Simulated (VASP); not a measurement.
Consider the following.

```yaml
crystal:
  lattice:
    - [-3.12211, 5.76227, 3.00176]
    - [3.12211, -5.76227, 3.00176]
    - [3.12211, 5.76227, -3.00176]
  atoms:
    - { symbol: Be, position: [0.25000, 0.25000, 0.00000] }
    - { symbol: Be, position: [0.75000, 0.75000, 0.00000] }
    - { symbol: I, position: [0.61565, 0.28642, 0.90207] }
    - { symbol: I, position: [0.38435, 0.71358, 0.09793] }
    - { symbol: I, position: [0.88435, 0.78642, 0.67078] }
    - { symbol: I, position: [0.11565, 0.21358, 0.32922] }
```

Calculation: PBEsol GGA, VASP's PBE PAW potentials (set 64) (plane waves; VASP). Numerical set-up: 400 eV cut-off, 5×5×5 Γ-centred mesh, Gaussian smearing of 0.010 eV, potentials Be I.

Without a dispersion term in the relaxation, distances and binding between the weakly bound layers, chains or molecules are unreliable, and so is what depends on them.

Q: Give the electronic dielectric tensor ε∞ (DFPT, local fields included).

A: 
```
3.38  0.00  0.00
0.00  3.48  0.00
0.00  0.00  4.00
```

Q: Give the Born effective charges.

A: 
```tsv
atom	Z*xx	Z*yy	Z*zz	mean
Be1	1.16	1.18	2.29	1.54
Be2	1.16	1.18	2.29	1.54
I3	-0.58	-0.59	-1.14	-0.77
I4	-0.58	-0.59	-1.14	-0.77
I5	-0.58	-0.59	-1.14	-0.77
I6	-0.58	-0.59	-1.14	-0.77
```

Q: And the static tensor with the ions free?

A: 
```
3.74  0.00  0.00
0.00  3.84  0.00
0.00  0.00  5.78
```

Q: Which frequencies do the optical Γ-point modes have (no LO-TO splitting)?

A: 26, 62, 70, 71, 74, 76, 104, 119, 139, 363, 365, 393, 451, 458, 503 cm⁻¹.

The structure comes from a computed database's BeI2 entry (Ibam), a phase known from measurement. It was relaxed first.
